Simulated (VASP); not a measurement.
# VNH₂Cl₂O: constrained RPA: how the levels kept from screening move one pair's Coulomb integrals

VNH₂Cl₂O, molecule in box, 7 atoms in the cell. PBE, constrained RPA for the effective Coulomb interaction; PAW potentials N_GW, V_sv_GW, O_GW, Cl_GW, H_GW (PBE set).

Room added around the molecule (Å): 8; Target states: HOMO and LUMO; Empty bands asked for: 419; Cutoff of the response function (eV): 80.

## Input

INCAR.step1:
```
ENCUT    = 420            # plane-wave cutoff, eV
PREC     = Accurate       # precision mode
ISMEAR   = -1             # smearing method
SIGMA    = 0.02           # smearing width, eV
LASPH    = True           # aspherical terms in the spheres
EDIFF    = 1E-7           # SCF threshold, eV
GGA      = PE             # functional
ALGO     = Normal         # electronic algorithm
NELM     = 150            # most SCF steps
LWAVE    = True           # write WAVECAR
LCHARG   = False          # write CHGCAR
```

INCAR.step2, as INCAR.step1 but for:
```
- NELM = 150
+ NELM = 40
+ NELMIN = 12
+ NBANDS = 439
+ LOPTICS = True
```

INCAR.step3:
```
ENCUT    = 420            # plane-wave cutoff, eV
PREC     = Accurate       # precision mode
ISMEAR   = -1             # smearing method
SIGMA    = 0.02           # smearing width, eV
LASPH    = True           # aspherical terms in the spheres
GGA      = PE             # functional
ALGO     = CRPA           # electronic algorithm
NBANDS   = 440            # bands
ENCUTGW  = 80             # cutoff of the response function
PRECFOCK = Fast         
LOCALIZED_BASIS= BLOCH        
LWAVE    = False          # write WAVECAR
LCHARG   = False          # write CHGCAR
NTARGET_STATES= 20 21         
```

INCAR.step4, as INCAR.step3 but for:
```
+ NCRPA_BANDS = 20 21
```

INCAR.step5 to INCAR.step6 change the same tag again: NCRPA_BANDS = 19 20 21 22, 18 19 20 21 22 23.

KPOINTS:
```
k-points
0
Gamma
  1 1 1
```

POSCAR:
```
VH2NCl2O
1.0
   10.6400000000      0.0000000000      0.0000000000
    0.0000000000     11.0700000000      0.0000000000
    0.0000000000      0.0000000000     11.8200000000
N V O Cl H
1 1 1 2 2
Direct
    0.4599295200      0.5791598900      0.5800338500
    0.5224389200      0.4786720900      0.4750676800
    0.6241306400      0.4059981900      0.5384771600
    0.3758693600      0.3614092100      0.4133502500
    0.6038298900      0.5815447200      0.3385786800
    0.3904558300      0.6385907900      0.5619373900
    0.4882283800      0.5836133600      0.6614213200
```

Commands (each step's output is kept before the next begins):
```
cat potpaw_PBE.64/N_GW/POTCAR potpaw_PBE.64/V_sv_GW/POTCAR potpaw_PBE.64/O_GW/POTCAR potpaw_PBE.64/Cl_GW/POTCAR potpaw_PBE.64/H_GW/POTCAR > POTCAR
cp INCAR.step1 INCAR
mpirun -np 4 vasp_std > vasp.out
cp INCAR.step2 INCAR
mpirun -np 4 vasp_std > vasp.out
cp INCAR.step3 INCAR
mpirun -np 4 vasp_std > vasp.out
rm WFULL*.tmp
cp INCAR.step4 INCAR
mpirun -np 4 vasp_std > vasp.out
rm WFULL*.tmp
cp INCAR.step5 INCAR
mpirun -np 4 vasp_std > vasp.out
rm WFULL*.tmp
cp INCAR.step6 INCAR
mpirun -np 4 vasp_std > vasp.out
```

## Result

- Smallest screened Coulomb mean in the table (eV): 6.40
- Largest (eV): 6.43

The same integrals with different levels kept from screening:

| Transitions left out of the screening | Number of target states | Screened Coulomb mean (eV) | Screened exchange between states (eV) | Bare exchange between states (eV) |
|---|---|---|---|---|
| nothing | 2 | 6.40 | 0.13 | 0.29 |
| HOMO and LUMO (bands 20 to 21) | 2 | 6.40 | 0.14 | 0.29 |
| HOMO-1 to LUMO+1 (bands 19 to 22) | 2 | 6.42 | 0.15 | 0.29 |
| HOMO-2 to LUMO+2 (bands 18 to 23) | 2 | 6.43 | 0.16 | 0.29 |

Target levels:

| Band | Energy (eV) | Occupation |
|---|---|---|
| 20 | -6.87 | 1.00 |
| 21 | -3.74 | 0.00 |

VASP 6.6.1 took 240 s on 4 cores (AMD EPYC 9R45 (Zen 5)), a shared host.
